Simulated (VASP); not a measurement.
A convergence study with VASP on SnTe (rock salt): a few settings are varied, all else stays as given below, so the limit is that of these other settings. The cell's lengths are 1 % over those of the tabulated start and one atom is moved, so it is off equilibrium.

```yaml
crystal:
  lattice:
    - [0.00000, 3.19160, 3.19160]
    - [3.19160, 0.00000, 3.19160]
    - [3.19160, 3.19160, 0.00000]
  atoms:
    - { symbol: Sn, position: [0.00000, 0.00000, 0.00000] }
    - { symbol: Te, position: [0.49051, 0.50949, 0.50949] }
```

Level of theory: PBE GGA, VASP's PBE PAW potentials (set 64) (plane waves; VASP). The last row used: ADDGRID = .TRUE., 500 eV cut-off, 8×8×8 Γ-centred mesh, Gaussian smearing of 0.050 eV, potentials Sn_d Te.

Gaps are read on the run's mesh, which can miss a band edge.

```
setting                                         E (eV/atom)  pressure (GPa)  largest force (eV/Å)  gap on the mesh (eV)  plane waves
----------------------------------------------  -----------  --------------  --------------------  --------------------  -----------
ADDGRID = unset, ENCUT = 200, PREC = Low            -3.7333           -7.22                 0.015                 0.152          444
ADDGRID = unset, ENCUT = 200, PREC = Normal         -3.7320           -7.17                 0.017                 0.152          444
ADDGRID = .TRUE., ENCUT = 200, PREC = Normal        -3.7317           -7.19                 0.017                 0.152          444
ADDGRID = .TRUE., ENCUT = 200, PREC = Accurate      -3.7308           -7.17                 0.017                 0.152          444
ADDGRID = unset, ENCUT = 300, PREC = Low            -3.7827            0.35                 0.017                 0.150          778
ADDGRID = unset, ENCUT = 300, PREC = Normal         -3.7810            0.39                 0.018                 0.150          778
ADDGRID = .TRUE., ENCUT = 300, PREC = Normal        -3.7810            0.38                 0.018                 0.150          778
ADDGRID = .TRUE., ENCUT = 300, PREC = Accurate      -3.7810            0.38                 0.018                 0.150          778
ADDGRID = unset, ENCUT = 400, PREC = Low            -3.7833            0.51                 0.017                 0.150         1243
ADDGRID = unset, ENCUT = 400, PREC = Normal         -3.7816            0.54                 0.018                 0.150         1243
ADDGRID = .TRUE., ENCUT = 400, PREC = Normal        -3.7816            0.54                 0.018                 0.150         1243
ADDGRID = .TRUE., ENCUT = 400, PREC = Accurate      -3.7815            0.54                 0.018                 0.150         1243
ADDGRID = unset, ENCUT = 500, PREC = Low            -3.7825            0.59                 0.018                 0.150         1676
ADDGRID = unset, ENCUT = 500, PREC = Normal         -3.7816            0.56                 0.018                 0.150         1676
ADDGRID = .TRUE., ENCUT = 500, PREC = Normal        -3.7816            0.56                 0.018                 0.150         1676
ADDGRID = .TRUE., ENCUT = 500, PREC = Accurate      -3.7816            0.56                 0.018                 0.150         1676
```

Left out are rungs that failed or repeat a setting and relaxations that didn't move; long series are thinned to 24 rows.

The compound is SnTe in the rock salt structure, which distorts at low temperature. The cell was not relaxed at this level, it is distorted from the ideal structure.
